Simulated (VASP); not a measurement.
Level of theory: r2SCAN meta-GGA, VASP's PBE PAW potentials (set 64) (plane waves; VASP).

A VASP calculation is set up with these files.

KPOINTS:
```
Automatic mesh
0
Gamma
8 8 8
0 0 0
```

**INCAR**
```
# general
SYSTEM =Co
PREC   =Accurate
ENCUT  =400
LREAL  =.FALSE.
LASPH  =.TRUE.

# electronic loop
EDIFF  =1E-6
NELM   =100
ALGO   =Normal
LMAXMIX=4
LMIXTAU=.TRUE.

# smearing
ISMEAR =1
SIGMA  =0.1

# functional
METAGGA=R2SCAN

# spin
ISPIN  =2

# ions
IBRION =2
NSW    =60
ISIF   =3
EDIFFG =-0.02

# output
LWAVE  =.FALSE.
LCHARG =.FALSE.
LORBIT =10
```

**POSCAR**
```
Co
1
   -0.0000000000     3.2307987224     3.2307987224
    3.2307987224     0.0000000000     3.2307987224
    3.2307987224     3.2307987224     0.0000000000
Co
6
Direct
  0.2500000000   0.2500000000   0.2500000000
  0.0000000000   0.0000000000   0.0000000000
  0.6250000000   0.6250000000   0.1250000000
  0.6250000000   0.1250000000   0.6250000000
  0.6250000000   0.6250000000   0.6250000000
  0.1250000000   0.6250000000   0.6250000000
```

POTCAR, in this order: Co (PBE.64 set). Program: vasp_std. The INCAR's line for the spin-polarised start is left out here.

What VASP printed:

OSZICAR:
```
       N       E                     dE             d eps       ncg     rms          rms(c)
DAV:   1     0.325955992002E+03    0.32596E+03   -0.19788E+04  4416   0.161E+03
DAV:   2    -0.642577688489E+02   -0.39021E+03   -0.36876E+03  4420   0.349E+02
DAV:   3    -0.929801144133E+02   -0.28722E+02   -0.26109E+02  4624   0.131E+02
DAV:   4    -0.934800185280E+02   -0.49990E+00   -0.49805E+00  5084   0.181E+01
DAV:   5    -0.935041744886E+02   -0.24156E-01   -0.24153E-01  6492   0.275E+00    0.326E+01
DAV:   6    -0.888901066691E+02    0.46141E+01   -0.10670E+02  4668   0.160E+02    0.486E+01
DAV:   7    -0.831691002233E+02    0.57210E+01   -0.45373E+01  4922   0.135E+02    0.391E+01
DAV:   8    -0.781925281647E+02    0.49766E+01   -0.23964E+01  5744   0.638E+01    0.120E+01
DAV:   9    -0.782808851525E+02   -0.88357E-01   -0.42942E+00  4784   0.319E+01    0.524E+00
DAV:  10    -0.783421783459E+02   -0.61293E-01   -0.68478E-01  4816   0.942E+00    0.315E+00
DAV:  11    -0.783028991949E+02    0.39279E-01   -0.13554E-01  5156   0.600E+00    0.106E+00
DAV:  12    -0.783080646185E+02   -0.51654E-02   -0.43133E-02  4812   0.225E+00    0.529E-01
DAV:  13    -0.783089100949E+02   -0.84548E-03   -0.48177E-03  7006   0.110E+00    0.210E-01
DAV:  14    -0.783090541501E+02   -0.14406E-03   -0.18361E-03  4668   0.451E-01    0.977E-02
DAV:  15    -0.783091809338E+02   -0.12678E-03   -0.20973E-04  5378   0.140E-01    0.511E-02
DAV:  16    -0.783092264925E+02   -0.45559E-04   -0.92962E-05  6778   0.128E-01    0.316E-02
DAV:  17    -0.783092387623E+02   -0.12270E-04   -0.36985E-05  5412   0.595E-02    0.127E-02
DAV:  18    -0.783092388016E+02   -0.39277E-07   -0.82635E-06  3998   0.288E-02
   1 F= -.78309239E+02 E0= -.78308885E+02  d E =-.783092E+02  mag=    11.1856
```

**OUTCAR**
```
------------------------ aborting loop because EDIFF is reached ----------------------------------------
  FORCE on cell =-STRESS in cart. coord.  units (eV):
  Direction    XX          YY          ZZ          XY          YZ          ZX
  --------------------------------------------------------------------------------------
  Total       -0.0112839     -0.0112839     -0.0112839      0.0000000      0.0000000      0.0000000
  in kB       -0.2680466     -0.2680466     -0.2680466      0.0000000      0.0000000      0.0000000
  external PRESSURE =      -0.2680466 kB  Pullay stress =       0.0000000 kB
  volume of cell :       67.45
      direct lattice vectors                 reciprocal lattice vectors
     0.000000000  3.230798722  3.230798722    -0.154760492  0.154760492  0.154760492
     3.230798722  0.000000000  3.230798722     0.154760492 -0.154760492  0.154760492
     3.230798722  3.230798722  0.000000000     0.154760492  0.154760492 -0.154760492
 POSITION                                       TOTAL-FORCE (eV/Angst)
 -----------------------------------------------------------------------------------
      1.61540      1.61540      1.61540        -0.000000     -0.000000      0.000000
      0.00000      0.00000      0.00000         0.000000      0.000000     -0.000000
      2.42310      2.42310      4.03850         0.000000     -0.000000     -0.000000
      2.42310      4.03850      2.42310         0.000000     -0.000000     -0.000000
      4.03850      4.03850      4.03850         0.000000     -0.000000     -0.000000
      4.03850      2.42310      2.42310         0.000000     -0.000000     -0.000000
 -----------------------------------------------------------------------------------
    total drift:                                0.000000      0.000000      0.000000
  FREE ENERGIE OF THE ION-ELECTRON SYSTEM (eV)
  ---------------------------------------------------
  free  energy   TOTEN  =       -78.3092388016 eV

  energy  without entropy=      -78.3081769975  energy(sigma->0) =      -78.30888487

 total charge

# of ion       s       p       d       tot
------------------------------------------
    1        0.418   0.437   7.148   8.003
    2        0.418   0.437   7.148   8.003
    3        0.563   0.622   7.250   8.435
    4        0.563   0.622   7.250   8.435
    5        0.563   0.622   7.250   8.435
    6        0.563   0.622   7.250   8.435
--------------------------------------------------
tot          3.088   3.364  43.295  49.746

 magnetization (x)

# of ion       s       p       d       tot
------------------------------------------
    1       -0.002  -0.056   2.028   1.970
    2       -0.002  -0.056   2.028   1.970
    3       -0.002  -0.084   1.989   1.903
    4       -0.002  -0.084   1.989   1.903
    5       -0.002  -0.084   1.989   1.903
    6       -0.002  -0.084   1.989   1.903
--------------------------------------------------
tot         -0.013  -0.448  12.012  11.551

 reached required accuracy - stopping structural energy minimisation
```
(Selected blocks of OUTCAR.)

File OUTCAR:
```
 val. band max:       10.1923420812   @ k =  -0.2500   0.2500   0.0000

 cond. band min:      10.2022286212   @ k =  -0.3750   0.3750   0.0000


 Fermi energy:        10.1932570962

 spin component 1

 k-point     1 :       0.0000    0.0000    0.0000
  band No.  band energies     occupation
      1       0.6248      1.00000
      2       3.0759      1.00000
      3       4.2500      1.00000
      4       4.2500      1.00000
      5       4.2500      1.00000
      6       4.9076      1.00000
      7       4.9077      1.00000
      8       4.9077      1.00000
      9       5.3049      1.00000
     10       5.3049      1.00000
     11       6.3021      1.00000
     12       6.3021      1.00000
     13       6.6944      1.00000
     14       6.6945      1.00000
     15       6.6945      1.00000
     16       6.7362      1.00000
     17       6.7362      1.00000
     18       6.7362      1.00000
     19       6.9878      1.00000
     20       6.9878      1.00000
     21       7.3306      1.00000
     22       7.3306      1.00000
     23       7.3308      1.00000
     24       7.9286      1.00000
     25       7.9287      1.00000
     26       7.9287      1.00000
     27       8.1496      1.00000
     28       8.1496      1.00000
     29       9.0842      1.00000
     30       9.0844      1.00000
     31       9.0844      1.00000
     32      11.2572     -0.00000
     33      12.6557      0.00000
     34      12.6558      0.00000
     35      12.6558      0.00000
     36      16.3079      0.00000
     37      16.3079      0.00000
     38      16.3079      0.00000

 k-point     2 :       0.1250    0.0000    0.0000
  band No.  band energies     occupation
      1       0.8114      1.00000
      2       3.1633      1.00000
      3       4.2636      1.00000
      4       4.3087      1.00000
      5       4.3087      1.00000
      6       4.8411      1.00000
      7       4.9562      1.00000
      8       4.9564      1.00000
...
```

The run has a spin-polarised start.

The structure comes from a computed database's Co entry (Fd-3m); how it stands against other phases isn't given here. It was relaxed first. The start is the result of an earlier pass.
